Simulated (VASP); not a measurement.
Input:

```yaml
crystal:
  lattice:
    - [1.67970, 0.96977, 6.62730]
    - [-1.67970, 0.96977, 6.62730]
    - [0.00000, -1.93955, 6.62730]
  atoms:
    - { symbol: Zr, position: [0.00008, 0.00008, 0.00008] }
    - { symbol: Cl, position: [0.41869, 0.41869, 0.41869] }
    - { symbol: Cl, position: [0.24812, 0.24812, 0.24812] }
```

Method: PBEsol GGA with spin-orbit coupling, VASP's PBE PAW potentials (set 64) (plane waves; VASP). Numerical set-up: 400 eV cut-off, 7×7×7 Γ-centred mesh, Gaussian smearing of 0.050 eV, potentials Zr_sv Cl.

The path is coarsely sampled, so an indirect gap can come out somewhat too large. Without a dispersion term in the relaxation, distances and binding between the weakly bound layers, chains or molecules are unreliable, and so is what depends on them.

**Question.** Predict the energy per atom (σ→0), band gap (over mesh and band path) with the smallest direct gap where there is one.

**Answer.** 
| Property | Value |
|---|---|
| band gap (over mesh and band path) | 0.80 eV |
| smallest direct gap (over mesh and band path) | 1.52 eV |
| energy per atom (σ→0) | -6.134 eV/atom |

The structure comes from a computed database's ZrCl2 entry (R3m); how it stands against other phases isn't given here. It was relaxed first.
